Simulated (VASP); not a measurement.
Consider the following.

```
CELL_PARAMETERS angstrom
      0.00000     3.24509     3.24509
      3.24509     0.00000     3.24509
      3.24509     3.24509     0.00000
ATOMIC_POSITIONS crystal
  Na 0.25000 0.25000 0.25000
  Na 0.75000 0.75000 0.75000
  S  0.00000 0.00000 0.00000
```

Level of theory: r2SCAN meta-GGA, VASP's PBE PAW potentials (set 64) (plane waves; VASP). Run with 480 eV cut-off, 6×6×6 Γ-centred mesh, Gaussian smearing of 0.050 eV, potentials Na_pv S.

Each row applies one change to this cell, which was relaxed at other settings and keeps the small stress of the first row; at a fixed cut-off the stress holds a Pulay part, so it need not integrate to ΔE exactly. Stress is in GPa, positive when the cell is compressed; gaps are those on the k-mesh, and 0.00 means metallic.

```json
[
 {"change": "none", "ΔE (meV/atom)": "0.0", "σxx": "0.20", "σyy": "0.20", "σzz": "0.20", "largest shear component, with its sign (GPa)": "0.00", "largest force (eV/Å)": "0.000", "gap (eV)": "3.15"},
 {"change": "atom 2 (Na) moved by 0.100 Å along y", "ΔE (meV/atom)": "4.1", "σxx": "0.26", "σyy": "0.25", "σzz": "0.26", "largest shear component, with its sign (GPa)": "0.40", "largest force (eV/Å)": "0.255", "gap (eV)": "3.11"},
 {"change": "isotropic strain of +0.5 %", "ΔE (meV/atom)": "0.2", "σxx": "-0.30", "σyy": "-0.30", "σzz": "-0.30", "largest shear component, with its sign (GPa)": "0.00", "largest force (eV/Å)": "0.000", "gap (eV)": "3.09"},
 {"change": "atom 2 (Na) moved by -0.050 Å along y", "ΔE (meV/atom)": "1.0", "σxx": "0.20", "σyy": "0.19", "σzz": "0.20", "largest shear component, with its sign (GPa)": "-0.18", "largest force (eV/Å)": "0.124", "gap (eV)": "3.13"},
 {"change": "atom 1 (Na) moved by 0.075 Å along z", "ΔE (meV/atom)": "2.3", "σxx": "0.22", "σyy": "0.22", "σzz": "0.18", "largest shear component, with its sign (GPa)": "-0.27", "largest force (eV/Å)": "0.181", "gap (eV)": "3.12"},
 {"change": "shear strain γ_xy = +2.0 %", "ΔE (meV/atom)": "0.7", "σxx": "0.20", "σyy": "0.20", "σzz": "0.22", "largest shear component, with its sign (GPa)": "-0.48", "largest force (eV/Å)": "0.048", "gap (eV)": "3.12"},
 {"change": "atom 3 (S) moved by 0.200 Å along y", "ΔE (meV/atom)": "21.8", "σxx": "0.85", "σyy": "0.32", "σzz": "0.85", "largest shear component, with its sign (GPa)": "0.00", "largest force (eV/Å)": "0.648", "gap (eV)": "3.13"},
 {"change": "uniaxial strain of -1.0 % along y", "ΔE (meV/atom)": "0.7", "σxx": "0.39", "σyy": "0.81", "σzz": "0.39", "largest shear component, with its sign (GPa)": "0.00", "largest force (eV/Å)": "0.000", "gap (eV)": "3.17"},
 {"change": "isotropic strain of +3.0 %", "ΔE (meV/atom)": "15.3", "σxx": "-2.22", "σyy": "-2.22", "σzz": "-2.22", "largest shear component, with its sign (GPa)": "0.00", "largest force (eV/Å)": "0.000", "gap (eV)": "2.84"}
]
```

Failed runs are left out, and for metals the shear rows, which the mesh's noise covers.

The compound is Na2S in the antifluorite structure.
